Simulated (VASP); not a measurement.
## Core-hole spectrum of Ta2O5

Wanted: the near-edge structure of Ta2O5. The cell has space group P2/m, a computed entry that need not be the common form of this compound. The start is a computed cell from the Materials Project.

Program: VASP 6.6.1. Level of theory: r2SCAN; plane waves and PAW (Ta_pv, O), in the first sound run; inputs show where later runs differ. Results are calculated unless marked as measured.

## Step 1: The host crystal

It takes space group P2/m (No. 10, monoclinic). The conventional cell has a = 3.841 Å, b = 3.863 Å, c = 6.778 Å, α = 90.00°, β = 105.57°, γ = 90.00°. Ta has 6 O at 1.90 to 2.21 Å nearest. O has 2 Ta at 1.93 Å nearest. Nearest to O lie 3 Ta at 1.98 to 2.21 Å. Nearest to O lie 2 Ta at 1.90 Å. Farther neighbours and most contacts between anions are not listed.

## Step 2: Relaxation

The atoms are relaxed first inside the given cell, which is kept (ISIF = 2), since core levels depend on the positions.

Contents of INCAR:

```
SYSTEM = Ta2O5
PREC = Accurate
ENCUT = 520
EDIFF = 1E-06
NELM = 100
ISMEAR = 0
SIGMA = 0.05
LREAL = .FALSE.
ALGO = Normal
METAGGA = R2SCAN
LASPH = .TRUE.
NBANDS = 33
LWAVE = .FALSE.
LCHARG = .FALSE.
KPAR = 8
IBRION = 2
NSW = 60
ISIF = 2
EDIFFG = -0.01
```

Contents of POSCAR:

```
Ta2O5
1.0
    3.8414080139      0.0000000000      0.0000000000
    0.0000000000      3.8627157500      0.0000000000
   -1.8189421445      0.0000000000      6.5289594201
Ta O
2 5
Direct
    0.6495307300      0.0000000000      0.7913145300
    0.3504692700      0.0000000000      0.2086854700
    0.6621243000      0.5000000000      0.7983292900
    0.3378757000      0.5000000000      0.2016707100
    0.1897605700      0.0000000000      0.8706212500
    0.8102394300      0.0000000000      0.1293787500
    0.5000000000      0.0000000000      0.5000000000
```

Contents of KPOINTS:

```
Automatic mesh
0
Gamma
6 5 3
0 0 0
```

The projector-augmented-wave data sets are Ta_pv and O (PBE family, release 64).

Command:

```bash
> mpirun -np 8 vasp_std
```

Output:

```text
[banner, memory and clock lines left out]
running    8 mpi-ranks, on    1 nodes
 distrk:  each k-point on    1 cores,    8 groups
 distr:  one band on    1 cores,    1 groups

 POSCAR found type information on POSCAR TaO
 POSCAR found :  2 types and       7 ions
|                                                                             |
|           W    W    AA    RRRRR   N    N  II  N    N   GGGG   !!!           |
|           W    W   A  A   R    R  NN   N  II  NN   N  G    G  !!!           |
|           W    W  A    A  R    R  N N  N  II  N N  N  G       !!!           |
|           W WW W  AAAAAA  RRRRR   N  N N  II  N  N N  G  GGG   !            |
|           WW  WW  A    A  R   R   N   NN  II  N   NN  G    G                |
|           W    W  A    A  R    R  N    N  II  N    N   GGGG   !!!           |
|                                                                             |
|     For optimal performance we recommend to set                             |
|       NCORE = 2 up to number-of-cores-per-socket                            |
|     NCORE specifies how many cores store one orbital (NPAR=cpu/NCORE).      |
|     This setting can greatly improve the performance of VASP for DFT.       |
|     The default, NCORE=1 might be grossly inefficient on modern             |
|     multi-core architectures or massively parallel machines. Do your        |
|     Unfortunately you need to use the default for GW and RPA                |
|     calculations (for HF NCORE is supported but not extensively tested      |
|     yet).                                                                   |
|                                                                             |

|                                                                             |
|               ----> ADVICE to this user running VASP <----                  |
|                                                                             |
|     You enforced a specific xc type in the INCAR file but a different       |
|     [... a line on the potential file left out ...]
|     I HOPE YOU KNOW WHAT YOU ARE DOING!                                     |
|                                                                             |

 LDA part: xc-table for (None), standard interpolation
 POSCAR, INCAR and KPOINTS ok, starting setup
 FFT: planning ... GRIDC
 FFT: planning ... GRID_SOFT
 FFT: planning ... GRID
 WAVECAR not read
 entering main loop
       N       E                     dE             d eps       ncg     rms          rms(c)
DAV:   1     0.379753969786E+03    0.37975E+03   -0.30097E+04  1980   0.159E+03
DAV:   2    -0.148358640413E+03   -0.52811E+03   -0.51558E+03  2486   0.436E+02
DAV:   3    -0.179297255634E+03   -0.30939E+02   -0.30823E+02  2354   0.110E+02
DAV:   4    -0.179717040472E+03   -0.41978E+00   -0.41915E+00  2382   0.140E+01
DAV:   5    -0.179724096372E+03   -0.70559E-02   -0.70509E-02  2389   0.172E+00    0.509E+01
DAV:   6    -0.147952461184E+03    0.31772E+02   -0.47336E+01  2400   0.498E+01    0.185E+01
DAV:   7    -0.148477431112E+03   -0.52497E+00   -0.21428E+00  2470   0.953E+00    0.977E+00
DAV:   8    -0.148550987926E+03   -0.73557E-01   -0.45507E-01  2259   0.485E+00    0.155E+00
DAV:   9    -0.148529478372E+03    0.21510E-01   -0.10716E-01  2351   0.195E+00    0.500E-01
DAV:  10    -0.148531531471E+03   -0.20531E-02   -0.88568E-03  2345   0.666E-01    0.305E-01
DAV:  11    -0.148532034488E+03   -0.50302E-03   -0.14950E-03  2351   0.289E-01    0.190E-01
DAV:  12    -0.148531862766E+03    0.17172E-03   -0.11711E-03  2242   0.197E-01    0.211E-02
DAV:  13    -0.148531866257E+03   -0.34911E-05   -0.99979E-05  2494   0.627E-02    0.143E-02
DAV:  14    -0.148531868663E+03   -0.24064E-05   -0.78484E-06  2513   0.219E-02    0.602E-03
DAV:  15    -0.148531870400E+03   -0.17370E-05   -0.35552E-06  2181   0.110E-02    0.210E-03
DAV:  16    -0.148531870678E+03   -0.27841E-06   -0.14482E-07  1189   0.298E-03
   1 F= -.14853187E+03 E0= -.14853187E+03  d E =-.148532E+03
 curvature:   0.00 expect dE= 0.000E+00 dE for cont linesearch  0.000E+00
 trial: gam= 0.00000 g(F)=  0.889E-04 g(S)=  0.000E+00 ort = 0.000E+00 (trialstep = 0.100E+01)
 search vector abs. value=  0.889E-04
 bond charge predicted
       N       E                     dE             d eps       ncg     rms          rms(c)
DAV:   1    -0.148531792243E+03    0.78157E-04   -0.15851E-02  1990   0.911E-01    0.306E-02
DAV:   2    -0.148531936731E+03   -0.14449E-03   -0.13123E-03  2007   0.227E-01    0.173E-02
DAV:   3    -0.148531938406E+03   -0.16748E-05   -0.17152E-05  2577   0.278E-02    0.993E-03
DAV:   4    -0.148531938487E+03   -0.81686E-07   -0.22316E-06  1627   0.113E-02
   2 F= -.14853194E+03 E0= -.14853194E+03  d E =-.678090E-04
[... from here on, the cycles between the ionic steps are left out ...]
   3 F= -.14853196E+03 E0= -.14853196E+03  d E =-.921611E-04
   4 F= -.14853200E+03 E0= -.14853200E+03  d E =-.347747E-04
   5 F= -.14853201E+03 E0= -.14853201E+03  d E =-.446327E-04
   6 F= -.14853200E+03 E0= -.14853200E+03  d E =-.383917E-04
   7 F= -.14853201E+03 E0= -.14853201E+03  d E =-.464194E-04
   8 F= -.14853201E+03 E0= -.14853201E+03  d E =-.448824E-04
   9 F= -.14853201E+03 E0= -.14853201E+03  d E =-.463414E-04
 curvature:  -0.24 expect dE=-0.828E-05 dE for cont linesearch -0.260E-10
 trial: gam= 0.26463 g(F)=  0.348E-04 g(S)=  0.000E+00 ort =-0.166E-06 (trialstep = 0.530E+00)
 search vector abs. value=  0.524E-04
 bond charge predicted
       N       E                     dE             d eps       ncg     rms          rms(c)
DAV:   1    -0.148532016646E+03   -0.74860E-05   -0.39502E-03  1980   0.397E-01    0.129E-02
DAV:   2    -0.148532020635E+03   -0.39896E-05   -0.94612E-05  2182   0.637E-02    0.680E-03
DAV:   3    -0.148532020159E+03    0.47601E-06   -0.18628E-06  1966   0.961E-03
  10 F= -.14853202E+03 E0= -.14853202E+03  d E =-.109783E-04
 trial-energy change:   -0.000011  1 .order   -0.000009   -0.000018   -0.000001
 step:   0.5456(harm=  0.5456)  dis= 0.00045  next Energy=  -148.532019 (dE=-0.949E-05)
 reached required accuracy - stopping structural energy minimisation
```

Wall time 8.8 min (8 MPI ranks of AMD EPYC 7R43, shared host); peak memory 1.9 GiB.

The logs omit lines about the potential files and the build; timing stands in the text.

OUTCAR, selected parts (step 2):

```text
ion  position               nearest neighbor table
   1  0.650  0.000  0.791-   7 1.90   3 1.93   3 1.93   5 1.98   5 2.00   6 2.21   2 3.33   2 3.34

  LATTYP: Found a simple monoclinic cell.
 ALAT       =     3.8414080139
 B/A-ratio  =     1.0055468557
 C/A-ratio  =     1.7643530617
 COS(beta)  =    -0.2683755528

 Subroutine GETGRP returns: Found  4 space group operations
 (whereof  4 operations were pure point group operations)

The static configuration has the point symmetry C_2h.

 Found     30 irreducible k-points:

   k-points           NKPTS =     30   k-points in BZ     NKDIM =     30   number of bands    NBANDS=     33

   dimension x,y,z NGX =    30 NGY =   30 NGZ =   50
   dimension x,y,z NGXF=    60 NGYF=   60 NGZF=  100

   ENCUT  =  520.0 eV  38.22 Ry    6.18 a.u.   7.14  7.18 12.60*2*pi/ulx,y,z

   NELECT =      52.0000    total number of electrons

 k-points in reciprocal lattice and weights: Automatic mesh
   0.00000000  0.00000000  0.00000000       0.011
   0.16666667  0.00000000  0.00000000       0.022
   0.33333333  0.00000000  0.00000000       0.022
   0.50000000  0.00000000  0.00000000       0.011
   0.00000000  0.20000000  0.00000000       0.022
   0.16666667  0.20000000  0.00000000       0.044
   0.33333333  0.20000000  0.00000000       0.044
   0.50000000  0.20000000  0.00000000       0.022
   0.00000000  0.40000000  0.00000000       0.022
[...]
-0.33333333  0.40000000  0.33333333       0.044
  -0.16666667  0.40000000  0.33333333       0.044

 average (electrostatic) potential at core
       1 -47.7086       2 -47.7086       3 -76.3073       4 -76.3073       5 -77.2515
       6 -77.2515       7 -77.2902

 E-fermi :   0.8629

 k-point     1 :       0.0000    0.0000    0.0000
  band No.  band energies     occupation
    ...
     22      -0.4301      2.00000
     23      -0.3630      2.00000
     24      -0.1909      2.00000
     25      -0.0419      2.00000
     26       0.0281      2.00000
     27       3.3439      0.00000
     28       3.7243      0.00000
     29       3.8659      0.00000
     30       5.4097      0.00000
     31       5.4371      0.00000
    ...

 k-point     2 :       0.1667    0.0000    0.0000
  band No.  band energies     occupation
    ...
     22      -0.5662      2.00000
     23      -0.5367      2.00000
     24      -0.2024      2.00000
     25      -0.1578      2.00000
     26      -0.1188      2.00000
     27       3.7421      0.00000
     28       3.9990      0.00000
     29       4.1565      0.00000
     30       4.5464      0.00000
     31       5.5979      0.00000
    ...

 k-point     3 :       0.3333    0.0000    0.0000
  band No.  band energies     occupation
    ...
     22      -0.7968      2.00000
     23      -0.6658      2.00000
     24      -0.4551      2.00000
     25      -0.3222      2.00000
     26      -0.0910      2.00000
     27       3.6352      0.00000
     28       4.0917      0.00000
     29       4.8010      0.00000
     30       5.1432      0.00000
     31       5.8200      0.00000
    ...

  Total        0.2123780      0.1462473      0.1090678      0.0000000      0.0000000     -0.0954116
  in kB        3.5123106      2.4186405      1.8037650      0.0000000      0.0000000     -1.5779186
  external PRESSURE =       2.5782387 kB  Pullay stress =       0.0000000 kB

  energy-cutoff  :      520.00
  volume of cell :       96.88
      direct lattice vectors                 reciprocal lattice vectors
     3.841408014  0.000000000  0.000000000     0.260321215  0.000000000  0.072524456
     0.000000000  3.862715750  0.000000000     0.000000000  0.258885216  0.000000000
    -1.818942145  0.000000000  6.528959420     0.000000000  0.000000000  0.153163764

 POSITION                                       TOTAL-FORCE (eV/Angst)
 -----------------------------------------------------------------------------------
      1.05158      0.00000      5.16638         0.004712     -0.000000     -0.001285
      0.97088      0.00000      1.36258        -0.004712     -0.000000      0.001285
      1.08965      1.93136      5.21428        -0.004459     -0.000000      0.002776
      0.93281      1.93136      1.31468         0.004459      0.000000     -0.002776
     -0.85634      0.00000      5.68309         0.003925     -0.000000      0.002979
      2.87881      0.00000      0.84587        -0.003925     -0.000000     -0.002979
      1.01123      0.00000      3.26448        -0.000000     -0.000000      0.000000
 -----------------------------------------------------------------------------------
    total drift:                               -0.000000     -0.000000      0.000000

  FREE ENERGIE OF THE ION-ELECTRON SYSTEM (eV)
  ---------------------------------------------------
  free  energy   TOTEN  =      -148.5320201591 eV

  energy  without entropy=     -148.5320201591  energy(sigma->0) =     -148.53202016

 reached required accuracy - stopping structural energy minimisation

[... 3 further parts left out ...]
```

The PAW data sets were made with PBE, which is usual practice but a small mismatch for other functionals. The run keeps the 4 symmetry operations of its start, so it cannot find a distortion of lower symmetry.

No atom moved by 0.005 Å in the relaxation.

This step gave:

```yaml
free_energy_toten: -148.5320 eV
fermi_energy: 0.8629 eV
pressure: 0.2578 GPa
```

At r2SCAN, with these data sets, the largest force is down to 0.0053 eV/Å.

(Continued in part 2 of 5.)

[Lines on the potential files, build, host, timing and source positions are cut from VASP's logs without a mark.]

[Logs are printed without paths, hosts, clocks, repeated set-up lines and the standing remarks that a program may print on its own settings, such as how far it seeks lower states.]

[Hosts, paths, dates, database ids (printed as entryN), source tags and the programs' standing remarks are cut or masked in the printed files.]
